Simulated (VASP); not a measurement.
# LiGeN (Cm) in VASP: further runs

One crystal, LiGeN, is run at these levels: PBE; tasks: equation of state.

All numbers are computed with VASP 6.6.1; they aren't measurements. Logs are shortened: lines on timing, memory, paths and dates and some standing lists are left out, and cuts for length are marked.

### 1 The structure

Symmetry: Cm, No. 8, monoclinic system. Conventional cell: a = 5.216 Å, b = 3.012 Å, c = 4.730 Å, α = 90.00°, β = 90.18°, γ = 90.00°. Around Li (site symmetry m) lie 3 N at 2.15 Å. Around Ge (site symmetry m) lie 3 N at 2.01 Å. Around N (site symmetry m) lie 3 Ge at 2.01 Å and 3 Li at 2.15 Å.

The cell was built by a generator and needn't be a form met in nature.

### 2 Equation of state, PBE, 12.39 Å³/atom

INCAR reads:

```
PREC = Accurate ; ENCUT = 520
EDIFF = 1E-6 ; ISMEAR = 0
SIGMA = 0.03 ; LREAL = False
LASPH = True ; NELM = 100
ALGO = Normal ; ISIF = 4
LWAVE = False ; LCHARG = False
GGA = PE ; IBRION = 2
NSW = 30 ; EDIFFG = -0.02
KPAR = 2
```

KPOINTS reads:

```
Automatic mesh
0
Gamma
  10 10 6
```

POSCAR reads:

```
LiGeN
1.0
    2.6080520000     -1.5060830000      0.0000000000
    2.6080520000      1.5060830000      0.0000000000
   -0.0145420000      0.0000000000      4.7298960000
Li Ge N
1 1 1
Direct
    0.8443320000      0.8443320000      0.0102980000
    0.1758900000      0.1758900000      0.5302760000
    0.5098030000      0.5098030000      0.7430170000
```

Potentials or basis: VASP PAW PBE potentials, release 64 (Li_sv, Ge_d, N).

Launch:

```bash
$ cat potpaw_PBE.64/Li_sv/POTCAR potpaw_PBE.64/Ge_d/POTCAR potpaw_PBE.64/N/POTCAR > POTCAR
$ mpirun -np 2 vasp_std > vasp.out
```

OUTCAR:

```text
PREC = Accurate
   ENCUT = 520
   EDIFF = 1E-6
   ISMEAR = 0
   LREAL = False
   LASPH = True
   NELM = 100
   ISIF = 4
   GGA = PE
   IBRION = 2
   NSW = 30
   EDIFFG = -0.02

 ion  position               nearest neighbor table
   1  0.844  0.844  0.010-   3 2.15   3 2.15   3 2.15
   2  0.176  0.176  0.530-   3 2.01   3 2.01   3 2.01
   3  0.510  0.510  0.743-   2 2.01   2 2.01   2 2.01   1 2.15   1 2.15   1 2.15

  LATTYP: Found a base centered monoclinic cell.
 ALAT       =     5.2161040000
 B/A-ratio  =     0.5774742988
 C/A-ratio  =     0.9067914203
 COS(beta)  =    -0.0030744717

  Lattice vectors:

 A1 = (   2.6080520000,  -1.5060830000,   0.0000000000)
 A2 = (   2.6080520000,   1.5060830000,   0.0000000000)
 A3 = (  -0.0145420000,   0.0000000000,   4.7298960000)

Analysis of symmetry for initial positions (statically):
=====================================================================
 Subroutine PRICEL returns:
 Original cell was already a primitive cell.

 Routine SETGRP: Setting up the symmetry group for a
 base centered monoclinic supercell.

 Subroutine GETGRP returns: Found  2 space group operations
 (whereof  2 operations were pure point group operations)
 out of a pool of  4 trial point group operations.

The static configuration has the point symmetry C_1h.

Analysis of symmetry for dynamics (positions and initial velocities):
=====================================================================
 Subroutine PRICEL returns:
 Original cell was already a primitive cell.

 Routine SETGRP: Setting up the symmetry group for a
 base centered monoclinic supercell.

 Subroutine GETGRP returns: Found  2 space group operations
 (whereof  2 operations were pure point group operations)
 out of a pool of  4 trial point group operations.

The dynamic configuration has the point symmetry C_1h.

 Subroutine INISYM returns: Found  2 space group operations
 (whereof  2 operations are pure point group operations),
 and found     1 'primitive' translations

----------------------------------------------------------------------------------------

                                     Primitive cell

  volume of cell :      37.1575

  direct lattice vectors                    reciprocal lattice vectors
     2.608052000 -1.506083000  0.000000000     0.191713969 -0.331987015  0.000589422
     2.608052000  1.506083000  0.000000000     0.191713969  0.331987015  0.000589422
    -0.014542000  0.000000000  4.729896000     0.000000000  0.000000000  0.211421139

  length of vectors
     3.011680799  3.011680799  4.729918355     0.383366628  0.383366628  0.211421139

  position of ions in fractional coordinates (direct lattice)
     0.844332000  0.844332000  0.010298000
     0.175890000  0.175890000  0.530276000
     0.509803000  0.509803000  0.743017000

  ion indices of the primitive-cell ions
   primitive index   ion index
                 1           1
                 2           2
                 3           3

----------------------------------------------------------------------------------------

 KPOINTS: Automatic mesh

Automatic generation of k-mesh.
 Grid dimensions read from file:
 generate k-points for:   10   10    6

 Generating k-lattice:

  Cartesian coordinates                     Fractional coordinates (reciprocal lattice)
     0.019171397 -0.033198702  0.000058942     0.100000000  0.000000000  0.000000000
     0.019171397  0.033198702  0.000058942     0.000000000  0.100000000  0.000000000
     0.000000000  0.000000000  0.035236857     0.000000000  0.000000000  0.166666667

  Length of vectors
     0.038336663  0.038336663  0.035236857

  Shift w.r.t. Gamma in fractional coordinates (k-lattice)
     0.000000000  0.000000000  0.000000000

 Subroutine IBZKPT returns following result:
 ===========================================

 Found    172 irreducible k-points:

 Following reciprocal coordinates:
            Coordinates               Weight
  0.000000  0.000000  0.000000      1.000000
  0.100000 -0.000000 -0.000000      4.000000
  0.200000 -0.000000 -0.000000      4.000000
  0.300000 -0.000000  0.000000      4.000000
  0.400000 -0.000000  0.000000      4.000000
  0.500000 -0.000000  0.000000      2.000000
[... 16 lines left out ...]
  0.300000  0.300000 -0.000000      2.000000
  0.400000  0.300000  0.000000      4.000000
 [... further k-points ...]
   k-points           NKPTS =    172   k-points in BZ     NKDIM =    172   number of bands    NBANDS=     15
   number of dos      NEDOS =    301   number of ions     NIONS =      3
   total plane-waves  NPLWV =  20736
   dimension x,y,z NGX =    24 NGY =   24 NGZ =   36
   dimension x,y,z NGXF=    48 NGYF=   48 NGZF=   72
   ions per type =               1   1   1
   NGX,Y,Z   is equivalent  to a cutoff of  13.25, 13.25, 12.65 a.u.
   NGXF,Y,Z  is equivalent  to a cutoff of  26.50, 26.50, 25.31 a.u.
 SYSTEM =  unknown system
   PREC   = accura    normal or accurate (medium, high low for compatibility)
   ISTART =      0    job   : 0-new  1-cont  2-samecut
   ICHARG =      2    charge: 1-file 2-atom 10-const
   ISPIN  =      1    spin polarized calculation?
   LNONCOLLINEAR =      F non collinear calculations
   LSORBIT =      F    spin-orbit coupling
   LASPH  =      T    aspherical Exc in radial PAW
   ENCUT  =  520.0 eV  38.22 Ry    6.18 a.u.   5.60  5.60  8.79*2*pi/ulx,y,z
   NELM   =    100;   NELMIN=  2; NELMDL= -5     # of ELM steps
   EDIFF  = 0.1E-05   stopping-criterion for ELM
   LREAL  =      F    real-space projection
   EDIFFG = -.2E-01   stopping-criterion for IOM
   NSW    =     30    number of steps for IOM
   IBRION =      2    ionic relax: 0-MD 1-quasi-New 2-CG
   NFREE  =      1    steps in history (QN), initial steepest desc. (CG)
   ISIF   =      4    stress and relaxation
   ISYM   =      2    0-nonsym 1-usesym 2-fastsym
   POTIM  = 0.5000    time-step for ionic-motion
   TEBEG  =    0.0;   TEEND  =   0.0 temperature during run
   PSTRESS=    0.0 pullay stress
   NELECT =      22.0000    total number of electrons
   NUPDOWN=      -1.0000    fix difference up-down
   EMIN   =  10.00;   EMAX   =-10.00  energy-range for DOS
   EFERMI =   0.00;   METHOD = LEGACY
   ISMEAR =     0;   SIGMA  =   0.03  broadening in eV -4-tet -1-fermi 0-gaus
   EFERMI_NEDOS =   21; number of points for ismear=-14 and -15
   IALGO  =     38    algorithm
   IMIX   =      4    mixing-type and parameters
     AMIX     =   0.40;   BMIX     =  1.00
     AMIX_MAG =   1.60;   BMIX_MAG =  1.00
  volume/ion in A,a.u.               =      12.39        83.58
  Fermi-wavevector in a.u.,A,eV,Ry     =   1.374675  2.597760 25.711369  1.889732
  Thomas-Fermi vector in A             =   2.500080
   LORBIT       =      0    0 simple, 1 ext, 2 COOP (PROOUT), +10 PAW based schemes
   GGA     = PE    functional components
   LHFCALC =     F    Hartree Fock is set to
   AEXX    =    0.0000 exact exchange contribution
   IVDW    =     0    specifies the selected vdW correction
   LEPSILON=     F    determine dielectric tensor
   LRPA    =     F    only Hartree local field effects (RPA)
 conjugate gradient relaxation of ions
 non-spin polarized calculation
 Gauss-broadening in eV      SIGMA  =   0.03
  energy-cutoff  :      520.00
  volume of cell :       37.16
 maximum number of plane-waves:      1025
 NGX is ok and might be reduce to    24
   NGX = 11   NGY = 11   NGZ = 17

 number of electron      22.0000001 magnetization

 Free energy of the ion-electron system (eV)
  ---------------------------------------------------
  ext. energy  EPLUGINS =         0.00000000
  ---------------------------------------------------
  free energy    TOTEN  =       -15.68869035 eV

  energy without entropy =      -15.68869035  energy(sigma->0) =      -15.68869035

 E-fermi :   4.7152     XC(G=0): -10.3757

 val. band max:        4.4896174081   @ k =   0.3000   0.2000   0.5000
 cond. band min:       5.7610887149   @ k =   0.5000  -0.0000   0.0000
 fundamental gap:      1.2714713069
 Fermi energy:         4.7152356260

 k-point     1 :       0.0000    0.0000    0.0000
  band No.  band energies     occupation
      1     -40.5639      2.00000
      2     -19.4385      2.00000
      3     -19.4384      2.00000
      4     -19.3268      2.00000
      5     -19.2934      2.00000
      6     -19.2933      2.00000
      7     -11.8733      2.00000
      8      -2.4069      2.00000
      9       2.1863      2.00000
     10       3.4740      2.00000
     11       3.4765      2.00000
     12       8.1351      0.00000
     13      12.0897      0.00000
     14      12.7485      0.00000
     15      12.7522      0.00000

 k-point     2 :       0.1000   -0.0000   -0.0000
  band No.  band energies     occupation
      1     -40.5624      2.00000
      2     -19.4436      2.00000
      3     -19.4294      2.00000
      4     -19.3210      2.00000
      5     -19.2993      2.00000
      6     -19.2947      2.00000
      7     -11.7122      2.00000
      8      -2.2855      2.00000
      9       2.2363      2.00000
     10       2.7192      2.00000
     11       3.2906      2.00000
     12       8.7501      0.00000
     13      11.7077      0.00000
     14      12.2139      0.00000
     15      12.8751      0.00000
[... 365 lines left out ...]
      3     -19.3772      2.00000
      4     -19.3405      2.00000
      5     -19.3018      2.00000
      6     -19.2765      2.00000
      7     -10.5380      2.00000
      8      -2.3179      2.00000
      9       0.3025      2.00000
     10       2.3636      2.00000
     11       3.0714      2.00000
     12       7.9339      0.00000
     13       9.8204      0.00000
     14      12.5912      0.00000
     15      12.9961      0.00000

 k-point    24 :       0.4000    0.3000    0.0000
  band No.  band energies     occupation
      1     -40.5504      2.00000
      2     -19.4819      2.00000
      3     -19.3707      2.00000
      4     -19.3467      2.00000
      5     -19.3063      2.00000
      6     -19.2646      2.00000
      7     -10.0519      2.00000
      8      -2.8074      2.00000
      9       0.4923      2.00000
     10       1.6122      2.00000
     11       3.3898      2.00000
     12       7.4457      0.00000
     13       9.8328      0.00000
     14      11.8789      0.00000
     15      12.1924      0.00000

 [... further k-points ...]

------------------------ aborting loop because EDIFF is reached ----------------------------------------

  FORCE on cell =-STRESS in cart. coord.  units (eV):
  Direction    XX          YY          ZZ          XY          YZ          ZX
  --------------------------------------------------------------------------------------
  -------------------------------------------------------------------------------------
  Total        0.0008171      0.0007176     -0.0089380      0.0000000      0.0000000      0.0044373
  in kB        0.0352317      0.0309436     -0.3853935      0.0000000      0.0000000      0.1913309
  external PRESSURE =      -0.1064061 kB  Pullay stress =       0.0000000 kB

 VOLUME and BASIS-vectors are now :
 -----------------------------------------------------------------------------
  energy-cutoff  :      520.00
  volume of cell :       37.16
      direct lattice vectors                 reciprocal lattice vectors
     2.608052000 -1.506083000  0.000000000     0.191713969 -0.331987015  0.000589422
     2.608052000  1.506083000  0.000000000     0.191713969  0.331987015  0.000589422
    -0.014542000  0.000000000  4.729896000     0.000000000  0.000000000  0.211421139

 POSITION                                       TOTAL-FORCE (eV/Angst)
 -----------------------------------------------------------------------------------
      4.40397      0.00000      0.04871        -0.003155      0.000000     -0.001008
      0.90975      0.00000      2.50815         0.001815      0.000000     -0.000850
      2.64838      0.00000      3.51439         0.001340      0.000000      0.001858
 -----------------------------------------------------------------------------------
    total drift:                                0.000186      0.000000     -0.001112

  FREE ENERGIE OF THE ION-ELECTRON SYSTEM (eV)
  ---------------------------------------------------
  free  energy   TOTEN  =       -15.6886903490 eV

  energy  without entropy=      -15.6886903490  energy(sigma->0) =      -15.68869035

 reached required accuracy - stopping structural energy minimisation
```

It took 39 s on 2 MPI ranks of Intel Xeon Platinum 8259CL at 2.50GHz (Skylake/Cascade Lake), shared host; peak memory 0.22 GiB.

The run converged, but some of its settings lie outside the range that counts as converged, so its numbers aren't taken as properties of the crystal.

What came out:

* Free energy: -15.6887 eV
* Largest force: 0.003 eV/Å
* Band gap on the k mesh: 1.27 eV, indirect (least direct gap 2.11 eV)

Caveat: the cutoff is under 1.25 times the usual one of these potentials, so pressure, stress and relaxed cells hold a basis-set (Pulay) error.

### 3 Equation of state, PBE, 12.01 Å³/atom (volume scaled by 0.97)

INCAR is that of step 2.

KPOINTS is that of step 2.

POSCAR reads:

```
LiGeN
1.0
    2.5817062392     -1.4908690002      0.0000000000
    2.5817062392      1.4908690002      0.0000000000
   -0.0143951011      0.0000000000      4.6821160060
Li Ge N
1 1 1
Direct
    0.8443320000      0.8443320000      0.0102980000
    0.1758900000      0.1758900000      0.5302760000
    0.5098030000      0.5098030000      0.7430170000
```

Potentials or basis: VASP PAW PBE potentials, release 64 (Li_sv, Ge_d, N).

Launch:

```bash
$ cat potpaw_PBE.64/Li_sv/POTCAR potpaw_PBE.64/Ge_d/POTCAR potpaw_PBE.64/N/POTCAR > POTCAR
$ mpirun -np 2 vasp_std > vasp.out
```

Wall time 2.1 min (2 MPI ranks of Intel Xeon Platinum 8259CL at 2.50GHz (Skylake/Cascade Lake), shared host); peak memory 0.22 GiB.

These settings aren't checked as converged: the numbers below hold their error.

Results:

```
Free energy            : -15.6805 eV
Largest force          : 0.018 eV/Å
Band gap on the k mesh : 1.22 eV, indirect (least direct gap 2.09 eV)
```

Caveat: the cutoff is under 1.25 times the usual one of these potentials, so pressure, stress and relaxed cells hold a basis-set (Pulay) error.

### 4 Equation of state, PBE, 12.76 Å³/atom (volume scaled by 1.03)

INCAR is that of step 3.

KPOINTS is that of step 3.

POSCAR reads:

```
LiGeN
1.0
    2.6338759765     -1.5209956827      0.0000000000
    2.6338759765      1.5209956827      0.0000000000
   -0.0146859896      0.0000000000      4.7767296993
Li Ge N
1 1 1
Direct
    0.8443320000      0.8443320000      0.0102980000
    0.1758900000      0.1758900000      0.5302760000
    0.5098030000      0.5098030000      0.7430170000
```

Launch:

```bash
$ cat potpaw_PBE.64/Li_sv/POTCAR potpaw_PBE.64/Ge_d/POTCAR potpaw_PBE.64/N/POTCAR > POTCAR
$ mpirun -np 2 vasp_std > vasp.out
```

It took 2.4 min on 2 MPI ranks of Intel Xeon Platinum 8259CL at 2.50GHz (Skylake/Cascade Lake), shared host; peak memory 0.23 GiB.

These settings aren't checked as converged: the numbers below hold their error.

Results:

```
Free energy            : -15.6832 eV
Largest force          : 0.012 eV/Å
Band gap on the k mesh : 1.32 eV, indirect (least direct gap 2.13 eV)
```

Caveat: the cutoff is under 1.25 times the usual one of these potentials, so pressure, stress and relaxed cells hold a basis-set (Pulay) error.

### 5 Equation of state, PBE, 11.64 Å³/atom (volume scaled by 0.94)

INCAR is that of step 4.

KPOINTS is that of step 4.

POSCAR reads:

```
LiGeN
1.0
    2.5548115100     -1.4753379854      0.0000000000
    2.5548115100      1.4753379854      0.0000000000
   -0.0142451412      0.0000000000      4.6333404173
Li Ge N
1 1 1
Direct
    0.8443320000      0.8443320000      0.0102980000
    0.1758900000      0.1758900000      0.5302760000
    0.5098030000      0.5098030000      0.7430170000
```

Launch:

```bash
$ cat potpaw_PBE.64/Li_sv/POTCAR potpaw_PBE.64/Ge_d/POTCAR potpaw_PBE.64/N/POTCAR > POTCAR
$ mpirun -np 2 vasp_std > vasp.out
```

Wall time 3.2 min (2 MPI ranks of Intel Xeon Platinum 8259CL at 2.50GHz (Skylake/Cascade Lake), shared host); peak memory 0.22 GiB.

The run converged, but some of its settings lie outside the range that counts as converged, so its numbers aren't taken as properties of the crystal.

Results:

| Property | Result |
| --- | --- |
| Free energy | -15.6561 eV |
| Largest force | 0.004 eV/Å |
| Band gap on the k mesh | 1.16 eV, indirect (least direct gap 2.07 eV) |

Caveat: the cutoff is under 1.25 times the usual one of these potentials, so pressure, stress and relaxed cells hold a basis-set (Pulay) error.

### 6 Equation of state, PBE, 13.13 Å³/atom (volume scaled by 1.06)

INCAR is that of step 5.

KPOINTS is that of step 5.

POSCAR reads:

```
LiGeN
1.0
    2.6592032607     -1.5356215384      0.0000000000
    2.6592032607      1.5356215384      0.0000000000
   -0.0148272097      0.0000000000      4.8226626103
Li Ge N
1 1 1
Direct
    0.8443320000      0.8443320000      0.0102980000
    0.1758900000      0.1758900000      0.5302760000
    0.5098030000      0.5098030000      0.7430170000
```

Potentials or basis: VASP PAW PBE potentials, release 64 (Li_sv, Ge_d, N).

Launch:

```bash
$ cat potpaw_PBE.64/Li_sv/POTCAR potpaw_PBE.64/Ge_d/POTCAR potpaw_PBE.64/N/POTCAR > POTCAR
$ mpirun -np 2 vasp_std > vasp.out
```

Run time: 3.5 min. Hardware: 2 MPI ranks of Intel Xeon Platinum 8259CL at 2.50GHz (Skylake/Cascade Lake), shared host; peak memory 0.23 GiB.

These settings aren't checked as converged: the numbers below hold their error.

What came out:

```yaml
Free_energy: -15.6665 eV
Band_gap_on_the_k_mesh: 1.37 eV, indirect (least direct gap 2.15 eV)
```

Caveat: the cutoff is under 1.25 times the usual one of these potentials, so pressure, stress and relaxed cells hold a basis-set (Pulay) error.

### 7 Equation of state, PBE, 11.27 Å³/atom (volume scaled by 0.91)

INCAR is that of step 6.

KPOINTS is that of step 6.

POSCAR reads:

```
LiGeN
1.0
    2.5273382893     -1.4594729065      0.0000000000
    2.5273382893      1.4594729065      0.0000000000
   -0.0140919558      0.0000000000      4.5835156910
Li Ge N
1 1 1
Direct
    0.8443320000      0.8443320000      0.0102980000
    0.1758900000      0.1758900000      0.5302760000
    0.5098030000      0.5098030000      0.7430170000
```

Launch:

```bash
$ cat potpaw_PBE.64/Li_sv/POTCAR potpaw_PBE.64/Ge_d/POTCAR potpaw_PBE.64/N/POTCAR > POTCAR
$ mpirun -np 2 vasp_std > vasp.out
```

It took 3.2 min on 2 MPI ranks of Intel Xeon Platinum 8259CL at 2.50GHz (Skylake/Cascade Lake), shared host; peak memory 0.22 GiB.

The run converged, but some of its settings lie outside the range that counts as converged, so its numbers aren't taken as properties of the crystal.

Results:

| Property | Result |
| --- | --- |
| Free energy | -15.6123 eV |
| Largest force | 0.005 eV/Å |
| Band gap on the k mesh | 1.09 eV, indirect (least direct gap 2.05 eV) |

Caveat: the cutoff is under 1.25 times the usual one of these potentials, so pressure, stress and relaxed cells hold a basis-set (Pulay) error.

### 8 Equation of state, PBE, 13.50 Å³/atom (volume scaled by 1.09)

INCAR is that of step 7.

KPOINTS is that of step 7.

POSCAR reads:

```
LiGeN
1.0
    2.6840570682     -1.5499739735      0.0000000000
    2.6840570682      1.5499739735      0.0000000000
   -0.0149657897      0.0000000000      4.8677368361
Li Ge N
1 1 1
Direct
    0.8443320000      0.8443320000      0.0102980000
    0.1758900000      0.1758900000      0.5302760000
    0.5098030000      0.5098030000      0.7430170000
```

Launch:

```bash
$ cat potpaw_PBE.64/Li_sv/POTCAR potpaw_PBE.64/Ge_d/POTCAR potpaw_PBE.64/N/POTCAR > POTCAR
$ mpirun -np 2 vasp_std > vasp.out
```

Run time: 3.2 min. Hardware: 2 MPI ranks of Intel Xeon Platinum 8259CL at 2.50GHz (Skylake/Cascade Lake), shared host; peak memory 0.23 GiB.

These settings aren't checked as converged: the numbers below hold their error.

Results:

```
Free energy            : -15.6408 eV
Largest force          : 0.009 eV/Å
Band gap on the k mesh : 1.42 eV, indirect (least direct gap 2.16 eV)
```

Caveat: the cutoff is under 1.25 times the usual one of these potentials, so pressure, stress and relaxed cells hold a basis-set (Pulay) error.
